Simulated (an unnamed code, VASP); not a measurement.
**Na2Sb: VASP beside the unnamed code**

```
CELL_PARAMETERS angstrom
0.00000 3.41069 3.41069
3.41069 0.00000 3.41069
3.41069 3.41069 0.00000
ATOMIC_POSITIONS crystal
Na 0.25000 0.25000 0.25000
Na 0.75000 0.75000 0.75000
Sb 0.50000 0.50000 0.50000
```

Alike in both runs: task relaxation of cell and atoms; functional PBE; k mesh 4 × 4 × 4; occupations gaussian, width 0.1 eV; no spin polarisation.

|  | VASP | unnamed code |
| --- | --- | --- |
| version | VASP 6.6.1 | unnamed code |
| potentials or method | VASP PAW PBE potentials, release 64 (Na_pv, Sb) | scalar-relativistic, plane waves, PAW |
| plane-wave cutoff (eV) | 600 | 420 |
| valence electrons in the cell | 19 | 33 |

VASP gave:

- gap on the k mesh at the Fermi level, each at its own relaxed structure (eV): none
- relaxed volume (Å³/atom): 33.97
- relaxed cell length with the largest relative difference (Å): 5.243
- energy change over the relaxation (meV/atom): -135

**Question.** What did the unnamed code give for the same quantities?

**Answer.** gap on the k mesh at the Fermi level, each at its own relaxed structure (eV): none; relaxed volume (Å³/atom): 33.51; relaxed cell length with the largest relative difference (Å): 5.219; energy change over the relaxation (meV/atom): -132.

A gap of «none» marks a metal or a gap that the smearing closes. The two sets of potentials don't hold the same shells in valence.

Caveats: the k mesh is coarse (spacing up to 0.40 Å⁻¹), so the values aren't converged; the volume moved by over 15 % (VASP). The runs have no spin-orbit coupling, so splittings on Sb are missing.

Run times:

|  | VASP | unnamed code |
| --- | --- | --- |
| wall time | not given | 3.2 s |
| run on | 1 core | 1 thread |
| processor | Intel Xeon 6975P-C (Granite Rapids) | Intel Xeon 6975P-C (Granite Rapids) |
| launch command | `mpirun -np 1 vasp_std > vasp.out` | `dft run input.yaml --threads 1 --pin off --max-ram 2048MiB --backend cpu --events-out ev --progress --plain --runs-dir out` |

Each time is that of a single run on a host shared with other jobs, which can slow it. The unnamed code's time covers its whole relaxation, of 5 steps. The unnamed code was a development build.
